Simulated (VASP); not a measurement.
All values below come from RPBE GGA, VASP's PBE PAW potentials (set 64) (plane waves; VASP 6.6.1).

The input files of a VASP run:

### POSCAR
```
HgS
1.0
  0.0000000000   3.1018831799   3.1018831799
  3.1018831799   0.0000000000   3.1018831799
  3.1018831799   3.1018831799   0.0000000000
Hg S
1 1
Cart
  0.0000000000   0.0000000000   0.0000000000
  1.5509415900   1.5509415900   1.5509415900
```

### KPOINTS
```
Automatic mesh
0
Gamma
10 10 10
0 0 0
```

**INCAR**
```
# general
SYSTEM =HgS
PREC   =Accurate
ENCUT  =520
LREAL  =.FALSE.
LASPH  =.TRUE.

# electronic loop
EDIFF  =1E-7
NELM   =100
ALGO   =Normal
LMAXMIX=6

# smearing
ISMEAR =1
SIGMA  =0.1

# functional
GGA    =RP

# ions
ISIF   =2

# output
LWAVE  =.FALSE.
LCHARG =.FALSE.
```

POTCAR, in this order: Hg S (PBE.64 set). Program: vasp_std.

Output

**OSZICAR**
```
       N       E                     dE             d eps       ncg     rms          rms(c)
DAV:   1     0.112415495588E+03    0.11242E+03   -0.85362E+03  1246   0.122E+03
DAV:   2     0.113713171847E+01   -0.11128E+03   -0.10514E+03  1417   0.280E+02
DAV:   3    -0.426046562307E+01   -0.53976E+01   -0.53658E+01  1437   0.615E+01
DAV:   4    -0.430665810244E+01   -0.46192E-01   -0.46178E-01  1387   0.604E+00
DAV:   5    -0.430741251599E+01   -0.75441E-03   -0.75440E-03  1452   0.766E-01    0.774E+00
DAV:   6    -0.384745463093E+01    0.45996E+00   -0.96939E-01  1788   0.143E+01    0.624E+00
DAV:   7    -0.384759192068E+01   -0.13729E-03   -0.16056E-01  1262   0.328E+00    0.321E+00
DAV:   8    -0.384842565655E+01   -0.83374E-03   -0.15854E-02  1357   0.177E+00    0.245E-01
DAV:   9    -0.384828972798E+01    0.13593E-03   -0.20955E-03  1422   0.695E-01    0.731E-02
DAV:  10    -0.384853177073E+01   -0.24204E-03   -0.37952E-04  1257   0.174E-01    0.883E-02
DAV:  11    -0.384862275768E+01   -0.90987E-04   -0.10394E-04  1282   0.107E-01    0.268E-02
DAV:  12    -0.384862574541E+01   -0.29877E-05   -0.34394E-05  1362   0.660E-02    0.654E-03
DAV:  13    -0.384862729095E+01   -0.15455E-05   -0.36742E-06  1307   0.161E-02    0.210E-03
DAV:  14    -0.384862767116E+01   -0.38021E-06   -0.11719E-06  1252   0.981E-03    0.122E-03
DAV:  15    -0.384862769678E+01   -0.25620E-07   -0.23924E-08  1096   0.200E-03
   1 F= -.38486277E+01 E0= -.38486906E+01  d E =0.188837E-03
```

OUTCAR:
```
------------------------ aborting loop because EDIFF is reached ----------------------------------------
  FORCE on cell =-STRESS in cart. coord.  units (eV):
  Direction    XX          YY          ZZ          XY          YZ          ZX
  --------------------------------------------------------------------------------------
  Total       -0.8046542     -0.8046542     -0.8046542     -0.0000000     -0.0000000      0.0000000
  in kB      -21.5980013    -21.5980013    -21.5980013     -0.0000000     -0.0000000      0.0000000
  external PRESSURE =     -21.5980013 kB  Pullay stress =       0.0000000 kB
  volume of cell :       59.69
      direct lattice vectors                 reciprocal lattice vectors
     0.000000000  3.101883180  3.101883180    -0.161192402  0.161192402  0.161192402
     3.101883180  0.000000000  3.101883180     0.161192402 -0.161192402  0.161192402
     3.101883180  3.101883180  0.000000000     0.161192402  0.161192402 -0.161192402
  FREE ENERGIE OF THE ION-ELECTRON SYSTEM (eV)
  ---------------------------------------------------
  free  energy   TOTEN  =        -3.8486276968 eV

  energy  without entropy=       -3.8488165338  energy(sigma->0) =       -3.84869064
```
(Selected blocks of OUTCAR.)

The compound is HgS in the zinc blende structure, metacinnabar; cinnabar is the stable form. This cell is one point of a volume scan, at 1.06 of the reference volume.
